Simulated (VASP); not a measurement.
VASP ran on this input.

### INCAR
```
! general
SYSTEM   =  MnSb
PREC     =  Accurate
ENCUT    =  400
LREAL    =  F   ! projection in real space or not
LASPH    =  T   ! aspherical one-centre terms

! electronic loop
EDIFF    =  1E-6   ! SCF stop (eV)
NELM     =  100   ! most electronic steps
ALGO     =  Normal
LMAXMIX  =  4

! smearing
ISMEAR   =  1
SIGMA    =  0.1

! functional
GGA      =  PE   ! PBE

! spin
ISPIN    =  2   ! spin-polarised
MAGMOM   =  2*3.6 2*0.0
NUPDOWN  =  0

! ions
ISIF     =  2

! output
LWAVE    =  F
LCHARG   =  F
LORBIT   =  10
```

**POSCAR**
```
MnSb
4.21260
  0.5000000000  -0.8660254949   0.0000000000
  0.5000000000   0.8660254949   0.0000000000
  0.0000000000   0.0000000000   1.4019370460
Mn Sb
2 2
Cartesian
  0.0000000000   0.0000000000   0.7009685230
  0.0000000000   0.0000000000   0.0000000000
  0.5000000000   0.2886757423   0.3504842615
  0.5000000000  -0.2886757423   1.0514527845
```

**KPOINTS**
```
K-points
0
G
8 8 5
```

POTCAR, in this order: Mn_pv Sb (PBE.64 set). Program: vasp_std.

Task: Translate this PBE calculation to Quantum ESPRESSO's pw.x.

Result: One equivalent input (not run):
```
&CONTROL
  calculation = 'scf'
  pseudo_dir = './pseudo'
  outdir = './out'
  tprnfor = .true.
  tstress = .true.
/
&SYSTEM
  ibrav = 0
  nat = 4
  ntyp = 2
  ecutwfc = 96
  occupations = 'smearing'
  smearing = 'methfessel-paxton'
  degauss = 0.00735
  input_dft = 'pbe'
  nspin = 2
  starting_magnetization(1) = 0.36
  tot_magnetization = 0
/
&ELECTRONS
  conv_thr = 7.3e-08
  electron_maxstep = 100
/
ATOMIC_SPECIES
  Mn 54.938 Mn.upf
  Sb 121.760 Sb.upf
CELL_PARAMETERS angstrom
     2.1063000   -3.6482190    0.0000000
     2.1063000    3.6482190    0.0000000
     0.0000000    0.0000000    5.9058000
ATOMIC_POSITIONS crystal
  Mn   0.0000000  0.0000000  0.5000000
  Mn   0.0000000  0.0000000  0.0000000
  Sb   0.3333330  0.6666670  0.2500000
  Sb   0.6666670  0.3333330  0.7500000
K_POINTS automatic
  8 8 5 0 0 0
```
Limits of the translation: the potentials are each code's own (VASP's PAW set, PseudoDojo norm-conserving files in pw.x), so ENCUT and ecutwfc are chosen apart and not converted; conv_thr bounds pw.x's estimated SCF error, while EDIFF bounds the energy change between steps; starting_magnetization is a fraction of the valence charge and MAGMOM a moment in μB, so they match only roughly.

The compound is MnSb in the NiAs type structure. The cell was not relaxed at this level. The run is one of a series of settings (NUPDOWN = 0 against the base run), some of them coarse on purpose.
